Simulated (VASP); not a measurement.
OSZICAR of a VASP run on TaC (rock salt):

File OSZICAR:
```
       N       E                     dE             d eps       ncg     rms          rms(c)
DAV:   1     0.784763441536E+02    0.78476E+02   -0.82956E+03  2288   0.132E+03
DAV:   2    -0.222258994041E+02   -0.10070E+03   -0.96926E+02  2633   0.314E+02
DAV:   3    -0.256157399193E+02   -0.33898E+01   -0.32841E+01  2927   0.516E+01
DAV:   4    -0.256668832445E+02   -0.51143E-01   -0.50695E-01  2716   0.594E+00
DAV:   5    -0.256677445374E+02   -0.86129E-03   -0.86062E-03  2948   0.598E-01    0.227E+01
DAV:   6    -0.222607658192E+02    0.34070E+01   -0.17343E+01  2500   0.319E+01    0.846E+00
DAV:   7    -0.221877272675E+02    0.73039E-01   -0.40937E-01  2573   0.546E+00    0.534E+00
DAV:   8    -0.221624840631E+02    0.25243E-01   -0.88749E-02  2456   0.290E+00    0.442E-01
DAV:   9    -0.221610049860E+02    0.14791E-02   -0.13613E-02  2629   0.761E-01    0.234E-01
DAV:  10    -0.221606945898E+02    0.31040E-03   -0.22128E-03  2633   0.405E-01    0.327E-02
DAV:  11    -0.221606774401E+02    0.17150E-04   -0.83555E-05  2725   0.965E-02    0.190E-02
DAV:  12    -0.221606753611E+02    0.20791E-05   -0.79469E-06  2753   0.290E-02    0.841E-03
DAV:  13    -0.221606750764E+02    0.28465E-06   -0.39206E-07  2520   0.763E-03    0.731E-04
DAV:  14    -0.221606750625E+02    0.13882E-07   -0.20867E-08  1287   0.127E-03
   1 F= -.22819763E+02 E0= -.22819558E+02  d E =-.616775E-03
```

Task: Which electronic solver shows in the log?

Result: It is blocked Davidson (ALGO = Normal, or the opening steps of other solvers). The INCAR had ALGO = Normal.

Task: Can the final energy be trusted as converged?

Result: The calculation finished and met its thresholds. It stopped with EDIFF = 1E-7, NELM = 100 (PBE GGA with D3 dispersion (zero damping), plane waves, VASP's PBE PAW potentials (set 64)).

The compound is TaC in the rock salt structure. This cell is one point of a volume scan, at 1.06 of the reference volume. The electron count is odd and the run is not spin-polarised, which forces a metal.
